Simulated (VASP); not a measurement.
# LaZn4 (P1) in VASP: single point with r2SCAN

Aim: the single point of LaZn4 with r2SCAN.

Everything below comes from runs of VASP 6.6.1. Logs are shortened: lines on timing, memory, paths and dates and some standing lists are left out, and cuts for length are marked.

### Step 1. The cell of the first run

The typed cell holds 10 atoms: a = 6.097 Å, b = 6.190 Å, c = 6.163 Å, α = 88.31°, β = 90.76°, γ = 113.64°.

### Step 2. Single point, r2SCAN

File POSCAR:

```
LaZn4
1.0
    3.3188413500      5.1146828900      0.0416762600
    3.4055376500     -5.1679848800     -0.0906827100
    0.0473218800     -0.0785775600     -6.1622116900
La Zn
2 8
Direct
    0.7256380000      0.2782340000      0.7300250000
    0.2567350000      0.7281620000      0.2619290000
    0.1558580000      0.8472030000      0.7399680000
    0.8437680000      0.1499500000      0.2388100000
    0.3989420000      0.6148210000      0.7534550000
    0.6097340000      0.3860690000      0.2477180000
    0.2195580000      0.2090380000      0.0038680000
    0.7866680000      0.7865330000      0.5000300000
    0.7806020000      0.7996970000      0.9832140000
    0.2055750000      0.2043460000      0.4918910000
```

File INCAR.step1:

```
SYSTEM = LaZn4
ALGO     = Normal         ! electronic algorithm
EDIFF    = 1E-4           ! SCF threshold, eV
ENCUT    = 520            ! plane-wave cutoff, eV
GGA      = PE             ! functional
ISMEAR   = -1             ! smearing method
LASPH    = .True.         ! aspherical terms in the spheres
LCHARG   = .False.        ! write CHGCAR
LREAL    = .False.        ! projectors in reciprocal space
LWAVE    = .True.         ! write WAVECAR
NBANDS   = 70             ! bands
NELM     = 100            ! most SCF steps
PREC     = Accurate       ! precision mode
SIGMA    = 0.1            ! smearing width, eV
```

File INCAR.step2:

```
SYSTEM = LaZn4
ALGO     = Normal         ! electronic algorithm
EDIFF    = 1E-6           ! SCF threshold, eV
ENCUT    = 520            ! plane-wave cutoff, eV
ISIF     = 2              ! what is computed and relaxed
ISMEAR   = -1             ! smearing method
ISTART   = 1            
LASPH    = .True.         ! aspherical terms in the spheres
LCHARG   = .False.        ! write CHGCAR
LMIXTAU  = .True.       
LREAL    = .False.        ! projectors in reciprocal space
LWAVE    = .False.        ! write WAVECAR
METAGGA  = R2SCAN         ! meta-GGA
NBANDS   = 70             ! bands
NELM     = 100            ! most SCF steps
PREC     = Accurate       ! precision mode
SIGMA    = 0.1            ! smearing width, eV
```

File KPOINTS:

```
Automatic mesh
0
Gamma
  3 3 3
  0.5 0 0.5
```

Potentials or basis: VASP PAW PBE potentials, release 64 (La, Zn).

Command:

```sh
cat potpaw_PBE.64/La/POTCAR potpaw_PBE.64/Zn/POTCAR > POTCAR
cp INCAR.step1 INCAR
mpirun -np 1 vasp_std > vasp.out
cp INCAR.step2 INCAR
mpirun -np 1 vasp_std > vasp.out
```

OUTCAR:

```text
SYSTEM = LaZn4
   EDIFF = 1E-6
   ENCUT = 520
   ISIF = 2
   ISMEAR = -1
   ISTART = 1
   LASPH = .True.
   LREAL = .False.
   METAGGA = R2SCAN
   NELM = 100
   PREC = Accurate

 ion  position               nearest neighbor table
   1  0.726  0.278  0.730-   6 3.16   8 3.30   4 3.31  10 3.34   4 3.35
   2  0.257  0.728  0.262-   3 3.18   5 3.27
   3  0.156  0.847  0.740-   5 2.44  10 2.57   8 2.58   9 2.66   7 2.70   2 3.18
   4  0.844  0.150  0.239-   6 2.42  10 2.60   9 2.62   7 2.62   8 2.64   1 3.31   1 3.35
   5  0.399  0.615  0.753-   3 2.44   9 2.57   8 2.67   7 2.74  10 2.87   2 3.27
   6  0.610  0.386  0.248-   4 2.42   7 2.65  10 2.72   8 2.79   9 2.82   1 3.16
   7  0.220  0.209  0.004-   4 2.62   6 2.65   3 2.70   5 2.74   9 2.86  10 3.01
   8  0.787  0.787  0.500-   3 2.58   4 2.64   5 2.67   6 2.79  10 2.81   9 2.98   1 3.30
   9  0.781  0.800  0.983-   5 2.57   4 2.62   3 2.66   6 2.82   7 2.86   8 2.98
  10  0.206  0.204  0.492-   3 2.57   4 2.60   6 2.72   8 2.81   5 2.87   7 3.01   1 3.34

  LATTYP: Found a triclinic cell.
 ALAT       =     6.1898285727
 B/A-ratio  =     0.9850430154
 C/A-ratio  =     0.9956486310
 COS(alpha) =     0.0133503884
 COS(beta)  =     0.0295185069
 COS(gamma) =     0.4009956704

  Lattice vectors:

 A1 = (   3.4055376500,  -5.1679848800,  -0.0906827100)
 A2 = (  -3.3188413500,  -5.1146828900,  -0.0416762600)
 A3 = (   0.0473218800,  -0.0785775600,  -6.1622116900)

Analysis of symmetry for initial positions (statically):
=====================================================================
 Subroutine PRICEL returns:
 Original cell was already a primitive cell.

 Routine SETGRP: Setting up the symmetry group for a
 triclinic supercell.

 Subroutine GETGRP returns: Found  1 space group operations
 (whereof  1 operations were pure point group operations)
 out of a pool of  2 trial point group operations.

The static configuration has the point symmetry C_1 .

Analysis of symmetry for dynamics (positions and initial velocities):
=====================================================================
 Subroutine PRICEL returns:
 Original cell was already a primitive cell.

 Routine SETGRP: Setting up the symmetry group for a
 triclinic supercell.

 Subroutine GETGRP returns: Found  1 space group operations
 (whereof  1 operations were pure point group operations)
 out of a pool of  2 trial point group operations.

The dynamic configuration has the point symmetry C_1 .

 Subroutine INISYM returns: Found  1 space group operations
 (whereof  1 operations are pure point group operations),
 and found     1 'primitive' translations

----------------------------------------------------------------------------------------

                                     Primitive cell

  volume of cell :     212.9809

  direct lattice vectors                    reciprocal lattice vectors
     3.318841350  5.114682890  0.041676260     0.149492708  0.098512838 -0.000108179
     3.405537650 -5.167984880 -0.090682710     0.147968594 -0.096033848  0.002360882
     0.047321880 -0.078577560 -6.162211690    -0.001166447  0.002079490 -0.162314872

  length of vectors
     6.097247402  6.189828573  6.162894345     0.179033128  0.176416491  0.162332383

  position of ions in fractional coordinates (direct lattice)
     0.725638000  0.278234000  0.730025000
     0.256735000  0.728162000  0.261929000
     0.155858000  0.847203000  0.739968000
     0.843768000  0.149950000  0.238810000
     0.398942000  0.614821000  0.753455000
     0.609734000  0.386069000  0.247718000
     0.219558000  0.209038000  0.003868000
     0.786668000  0.786533000  0.500030000
     0.780602000  0.799697000  0.983214000
     0.205575000  0.204346000  0.491891000

  ion indices of the primitive-cell ions
   primitive index   ion index
                 1           1
                 2           2
                 3           3
                 4           4
                 5           5
                 6           6
                 7           7
                 8           8
                 9           9
                10          10

----------------------------------------------------------------------------------------

 KPOINTS: Automatic mesh

Automatic generation of k-mesh.
 Grid dimensions read from file:
 generate k-points for:    3    3    3

 Generating k-lattice:

  Cartesian coordinates                     Fractional coordinates (reciprocal lattice)
     0.049830903  0.032837613 -0.000036060     0.333333333 -0.000000000  0.000000000
     0.049322865 -0.032011283  0.000786961    -0.000000000  0.333333333  0.000000000
    -0.000388816  0.000693163 -0.054104957     0.000000000 -0.000000000  0.333333333

  Length of vectors
     0.059677709  0.058805497  0.054110794

  Shift w.r.t. Gamma in fractional coordinates (k-lattice)
     0.500000000  0.000000000  0.500000000

 Subroutine IBZKPT returns following result:
 ===========================================

 Found     14 irreducible k-points:

 Following reciprocal coordinates:
            Coordinates               Weight
  0.166667 -0.000000  0.166667      2.000000
  0.500000  0.000000  0.166667      2.000000
 -0.166667 -0.000000  0.166667      2.000000
  0.166667  0.333333  0.166667      2.000000
  0.500000  0.333333  0.166667      2.000000
 -0.166667  0.333333  0.166667      2.000000
  0.166667 -0.333333  0.166667      2.000000
  0.500000 -0.333333  0.166667      2.000000
 -0.166667 -0.333333  0.166667      2.000000
  0.166667  0.000000  0.500000      2.000000
  0.500000  0.000000  0.500000      1.000000
  0.166667  0.333333  0.500000      2.000000
  0.500000  0.333333  0.500000      2.000000
 -0.166667  0.333333  0.500000      2.000000
   k-points           NKPTS =     14   k-points in BZ     NKDIM =     14   number of bands    NBANDS=     70
   number of dos      NEDOS =    301   number of ions     NIONS =     10
   total plane-waves  NPLWV = 110592
   dimension x,y,z NGX =    48 NGY =   48 NGZ =   48
   dimension x,y,z NGXF=    96 NGYF=   96 NGZF=   96
   ions per type =               2   8
   NGX,Y,Z   is equivalent  to a cutoff of  13.09, 12.89, 12.95 a.u.
   NGXF,Y,Z  is equivalent  to a cutoff of  26.18, 25.78, 25.90 a.u.
 SYSTEM =  LaZn4
   PREC   = accura    normal or accurate (medium, high low for compatibility)
   ISTART =      1    job   : 0-new  1-cont  2-samecut
   ICHARG =      0    charge: 1-file 2-atom 10-const
   ISPIN  =      1    spin polarized calculation?
   LNONCOLLINEAR =      F non collinear calculations
   LSORBIT =      F    spin-orbit coupling
   LASPH  =      T    aspherical Exc in radial PAW
   ENCUT  =  520.0 eV  38.22 Ry    6.18 a.u.  11.34 11.51 11.46*2*pi/ulx,y,z
   NELM   =    100;   NELMIN=  2; NELMDL=  0     # of ELM steps
   EDIFF  = 0.1E-05   stopping-criterion for ELM
   LREAL  =      F    real-space projection
   EDIFFG = 0.1E-04   stopping-criterion for IOM
   NSW    =      0    number of steps for IOM
   IBRION =     -1    ionic relax: 0-MD 1-quasi-New 2-CG
   NFREE  =      0    steps in history (QN), initial steepest desc. (CG)
   ISIF   =      2    stress and relaxation
   ISYM   =      2    0-nonsym 1-usesym 2-fastsym
   POTIM  = 0.5000    time-step for ionic-motion
   TEBEG  =    0.0;   TEEND  =   0.0 temperature during run
   PSTRESS=    0.0 pullay stress
   NELECT =     118.0000    total number of electrons
   NUPDOWN=      -1.0000    fix difference up-down
   EMIN   =  10.00;   EMAX   =-10.00  energy-range for DOS
   EFERMI =   0.00;   METHOD = LEGACY
   ISMEAR =    -1;   SIGMA  =   0.10  broadening in eV -4-tet -1-fermi 0-gaus
   EFERMI_NEDOS =   21; number of points for ismear=-14 and -15
   IALGO  =     38    algorithm
   IMIX   =      4    mixing-type and parameters
     AMIX     =   0.40;   BMIX     =  1.00
     AMIX_MAG =   1.60;   BMIX_MAG =  1.00
  volume/ion in A,a.u.               =      21.30       143.73
  Fermi-wavevector in a.u.,A,eV,Ry     =   1.344586  2.540899 24.598133  1.807912
  Thomas-Fermi vector in A             =   2.472568
   LORBIT       =      0    0 simple, 1 ext, 2 COOP (PROOUT), +10 PAW based schemes
   METAGGA = R2SCAN    functional components
   LHFCALC =     F    Hartree Fock is set to
   AEXX    =    0.0000 exact exchange contribution
   IVDW    =     0    specifies the selected vdW correction
   LEPSILON=     F    determine dielectric tensor
   LRPA    =     F    only Hartree local field effects (RPA)
 non-spin polarized calculation
  energy-cutoff  :      520.00
  volume of cell :      212.98
 maximum number of plane-waves:      5755
 NGX is ok and might be reduce to    48
   NGX = 23   NGY = 23   NGZ = 23

 number of electron     117.9999991 magnetization

 Free energy of the ion-electron system (eV)
  ---------------------------------------------------
  ext. energy  EPLUGINS =         0.00000000
  ---------------------------------------------------
  free energy    TOTEN  =      -133.92644214 eV

  energy without entropy =     -133.73295229  energy(sigma->0) =     -133.82969722

 E-fermi :   3.8167     XC(G=0): -11.2086

 val. band max:        3.8033096051   @ k =   0.1667  -0.3333   0.1667
 cond. band min:       3.8195300377   @ k =   0.1667   0.3333   0.1667
 fundamental gap:      0.0162204326
 Fermi energy:         3.8166801735

 k-point     1 :       0.1667   -0.0000    0.1667
  band No.  band energies     occupation
      1     -30.3323      2.00000
      2     -30.2831      2.00000
      3     -13.6327      2.00000
      4     -13.6278      2.00000
      5     -13.5875      2.00000
      6     -13.5820      2.00000
[... 62 lines left out ...]
     69       5.9687      0.00000
     70       5.9838      0.00000

 k-point     2 :       0.5000    0.0000    0.1667
  band No.  band energies     occupation
      1     -30.3317      2.00000
      2     -30.2835      2.00000
      3     -13.6383      2.00000
      4     -13.6126      2.00000
      5     -13.6026      2.00000
      6     -13.5874      2.00000
[... 62 lines left out ...]
     69       5.9383      0.00000
     70       5.9565      0.00000

 k-point     3 :      -0.1667   -0.0000    0.1667
  band No.  band energies     occupation
      1     -30.3323      2.00000
      2     -30.2832      2.00000
      3     -13.6315      2.00000
      4     -13.6223      2.00000
      5     -13.5894      2.00000
      6     -13.5841      2.00000
[... 792 lines left out ...]
     69       5.9345      0.00000
     70       5.9632      0.00000

 k-point    14 :      -0.1667    0.3333    0.5000
  band No.  band energies     occupation
      1     -30.3317      2.00000
      2     -30.2833      2.00000
      3     -13.6392      2.00000
      4     -13.6202      2.00000
      5     -13.5993      2.00000
      6     -13.5865      2.00000
[... 62 lines left out ...]
     69       5.9538      0.00000
     70       5.9695      0.00000

------------------------ aborting loop because EDIFF is reached ----------------------------------------

  FORCE on cell =-STRESS in cart. coord.  units (eV):
  Direction    XX          YY          ZZ          XY          YZ          ZX
  --------------------------------------------------------------------------------------
  -------------------------------------------------------------------------------------
  Total      -10.0041780     -4.6087861     -6.1277983      1.4756799     -0.8258958      0.5958714
  in kB      -75.2577687    -34.6702105    -46.0971836     11.1010001     -6.2129121      4.4825225
  external PRESSURE =     -52.0083876 kB  Pullay stress =       0.0000000 kB

 VOLUME and BASIS-vectors are now :
 -----------------------------------------------------------------------------
  energy-cutoff  :      520.00
  volume of cell :      212.98
      direct lattice vectors                 reciprocal lattice vectors
     3.318841350  5.114682890  0.041676260     0.149492708  0.098512838 -0.000108179
     3.405537650 -5.167984880 -0.090682710     0.147968594 -0.096033848  0.002360882
     0.047321880 -0.078577560 -6.162211690    -0.001166447  0.002079490 -0.162314872

 POSITION                                       TOTAL-FORCE (eV/Angst)
 -----------------------------------------------------------------------------------
      3.39036      2.21614     -4.49356        -0.006683      0.113575     -0.323160
      3.34424     -2.47059     -1.66939         0.034820      0.267031      0.354464
      3.43747     -3.63931     -4.63017         0.001212     -0.476194     -0.317151
      3.32229      3.52190     -1.45003        -0.051077      0.493071     -0.013162
      3.45348     -1.19613     -4.68208        -0.205915      0.315465      0.023696
      3.35011      1.10393     -1.53609         0.075737     -0.600506      0.161484
      1.44075      0.04236     -0.03364        -0.099873     -0.117793      0.122276
      5.31306     -0.08052     -3.11983        -0.018759     -0.120695      0.005162
      5.36062     -0.21755     -6.09876         0.112831      0.183526     -0.115583
      1.40146     -0.04326     -3.04110         0.157705     -0.057480      0.101974
 -----------------------------------------------------------------------------------
    total drift:                               -0.006304      0.012629      0.044541

  FREE ENERGIE OF THE ION-ELECTRON SYSTEM (eV)
  ---------------------------------------------------
  free  energy   TOTEN  =      -133.9264421428 eV

  energy  without entropy=     -133.7329522879  energy(sigma->0) =     -133.82969722
```

Run time: 53 min. Hardware: 1 thread of Intel Xeon Platinum 8259CL at 2.50GHz (Skylake/Cascade Lake), shared host; peak memory 0.45 GiB.

Results:

```yaml
Free_energy: -133.9264 eV
Pressure: -5.2 GPa
Largest_force: 0.626 eV/Å
Band_gap_on_the_k_mesh: zero (bands 59 and 60 overlap by 1.16 eV)
```

Forces in eV/Å, atoms in the order of the input:
```
La  -0.007  0.114 -0.323
La   0.035  0.267  0.354
Zn   0.001 -0.476 -0.317
Zn  -0.051  0.493 -0.013
Zn  -0.206  0.315  0.024
Zn   0.076 -0.601  0.161
Zn  -0.100 -0.118  0.122
Zn  -0.019 -0.121  0.005
Zn   0.113  0.184 -0.116
Zn   0.158 -0.057  0.102
```

Stress tensor (GPa, compression positive):
```
-7.53  1.11  0.45
 1.11 -3.47 -0.62
 0.45 -0.62 -4.61
```

Caveat: the k points lie up to 0.37 Å⁻¹ apart, too coarse for converged energies and pressures of a metal; the PAW data sets were made with another functional, which shifts forces and pressure a little; spin-orbit coupling is left out, which moves the levels of the heavy elements.
